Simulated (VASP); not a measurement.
Input for VASP

### POSCAR
```
P
1
    1.6881000000    -5.3448000000    -0.0000000000
    1.6881000000     5.3448000000     0.0000000000
    0.0000000000     0.0000000000     4.4676000000
P
4
Direct
  0.1325654746   0.9385203616   0.9194000000
  0.3983000000   0.6017000000   0.4194000000
  0.6017000000   0.3983000000   0.5806000000
  0.8983000000   0.1017000000   0.0806000000
```

**INCAR**
```
SYSTEM = P
PREC = Accurate
ENCUT = 400
EDIFF = 1E-6
NELM = 100
ALGO = Normal
LREAL = .FALSE.
LASPH = .TRUE.
ISMEAR = 0
SIGMA = 0.05
GGA = PE
LWAVE = .FALSE.
LCHARG = .FALSE.
ISIF = 2
IBRION = 2
NSW = 2
EDIFFG = -0.01
```

File KPOINTS:
```
Automatic mesh
0
Gamma
5 5 4
0 0 0
```

POTCAR, in this order: P (PBE.64 set). Program: vasp_std.

Question: Does this input run properly? What does VASP do?

Answer: There is a fault: NSW is too small for the relaxation to finish. Convergence was not reached. Against the sound run, the energy per atom (σ→0) goes up by 0.003 eV/atom; the pressure drops by 0.57 GPa; the largest force rises by 0.338 eV/Å; the band gap falls by 0.02 eV.

### standard output
```
 POSCAR found type information on POSCAR P
 POSCAR found :  1 types and       4 ions
 Reading from existing POTCAR
 Reading from existing POTCAR
 LDA part: xc-table for (Slater+PW92), standard interpolation
 POSCAR, INCAR and KPOINTS ok, starting setup
 WAVECAR not read
 entering main loop
       N       E                     dE             d eps       ncg     rms          rms(c)
DAV:   1     0.554491164363E+02    0.55449E+02   -0.72556E+03  1428   0.980E+02
DAV:   2    -0.178106686614E+02   -0.73260E+02   -0.70774E+02  1896   0.162E+02
DAV:   3    -0.214541477306E+02   -0.36435E+01   -0.36283E+01  1950   0.393E+01
DAV:   4    -0.215008364508E+02   -0.46689E-01   -0.46663E-01  1816   0.530E+00
DAV:   5    -0.215019256939E+02   -0.10892E-02   -0.10889E-02  2030   0.708E-01    0.961E+00
DAV:   6    -0.214084298659E+02    0.93496E-01   -0.57138E-02  1758   0.148E+00    0.570E+00
DAV:   7    -0.213681922372E+02    0.40238E-01   -0.10020E-01  1824   0.201E+00    0.239E-01
DAV:   8    -0.213683618466E+02   -0.16961E-03   -0.77068E-03  1752   0.632E-01    0.160E-01
DAV:   9    -0.213684664862E+02   -0.10464E-03   -0.43490E-04  1950   0.147E-01    0.767E-02
DAV:  10    -0.213684995152E+02   -0.33029E-04   -0.71102E-05  1806   0.548E-02    0.238E-02
DAV:  11    -0.213685116736E+02   -0.12158E-04   -0.14343E-05  1812   0.307E-02    0.860E-03
DAV:  12    -0.213685126536E+02   -0.98003E-06   -0.15131E-06  1266   0.944E-03
   1 F= -.21368513E+02 E0= -.21368513E+02  d E =-.213685E+02
 curvature:   0.00 expect dE= 0.000E+00 dE for cont linesearch  0.000E+00
 trial: gam= 0.00000 g(F)=  0.129E+00 g(S)=  0.000E+00 ort = 0.000E+00 (trialstep = 0.100E+01)
 search vector abs. value=  0.129E+00
 bond charge predicted
       N       E                     dE             d eps       ncg     rms          rms(c)
DAV:   1    -0.214278133860E+02   -0.59302E-01   -0.36194E+00  1530   0.114E+01    0.114E+00
DAV:   2    -0.214478615455E+02   -0.20048E-01   -0.21626E-01  2010   0.322E+00    0.247E-01
DAV:   3    -0.214470044253E+02    0.85712E-03   -0.48040E-03  1740   0.512E-01    0.164E-01
DAV:   4    -0.214467877477E+02    0.21668E-03   -0.14417E-03  1914   0.241E-01    0.681E-02
DAV:   5    -0.214468157902E+02   -0.28042E-04   -0.20250E-04  1824   0.947E-02    0.454E-02
DAV:   6    -0.214468192534E+02   -0.34632E-05   -0.60968E-06  1944   0.178E-02    0.225E-02
DAV:   7    -0.214468172747E+02    0.19787E-05   -0.70400E-06  1794   0.169E-02    0.104E-02
DAV:   8    -0.214468173434E+02   -0.68684E-07   -0.85258E-07  1176   0.623E-03
   2 F= -.21446817E+02 E0= -.21446817E+02  d E =-.783047E-01
 trial-energy change:   -0.078305  1 .order   -0.077605   -0.129457   -0.025753
 step:   1.2365(harm=  1.2483)  dis= 0.05440  next Energy=   -21.449872 (dE=-0.814E-01)
```

### OUTCAR
```
------------------------ aborting loop because EDIFF is reached ----------------------------------------
  FORCE on cell =-STRESS in cart. coord.  units (eV):
  Direction    XX          YY          ZZ          XY          YZ          ZX
  --------------------------------------------------------------------------------------
  Total       -1.1025463      0.1340169     -0.6485758      0.3972371      0.0161156     -0.1957425
  in kB      -21.9115711      2.6633996    -12.8895392      7.8945331      0.3202755     -3.8901083
  external PRESSURE =     -10.7125702 kB  Pullay stress =       0.0000000 kB
  volume of cell :       80.62
      direct lattice vectors                 reciprocal lattice vectors
     1.688100000 -5.344800000  0.000000000     0.296190984 -0.093548870  0.000000000
     1.688100000  5.344800000  0.000000000     0.296190984  0.093548870  0.000000000
     0.000000000  0.000000000  4.467600000     0.000000000  0.000000000  0.223833826
 POSITION                                       TOTAL-FORCE (eV/Angst)
 -----------------------------------------------------------------------------------
      1.75273      4.30152      4.10334        -0.278770      0.046435     -0.202734
      1.69303      1.06973      1.85889         0.109076     -0.074311     -0.013439
      1.73210     -1.06754      2.60020         0.085782      0.114549      0.193612
      1.69454     -4.25372      0.37276         0.083912     -0.086673      0.022560
 -----------------------------------------------------------------------------------
    total drift:                               -0.000030      0.000215     -0.000060
  FREE ENERGIE OF THE ION-ELECTRON SYSTEM (eV)
  ---------------------------------------------------
  free  energy   TOTEN  =       -21.4468173434 eV

  energy  without entropy=      -21.4468173434  energy(sigma->0) =      -21.44681734
```
(Selected blocks of OUTCAR.)

To mend it, set NSW = 40.

The mended run (PBE GGA, plane waves, VASP's PBE PAW potentials (set 64)) converges, and its OSZICAR ends with
```
  12 F= -.21457242E+02 E0= -.21457242E+02  d E =-.214927E-04
```

The compound is P in the black structure.
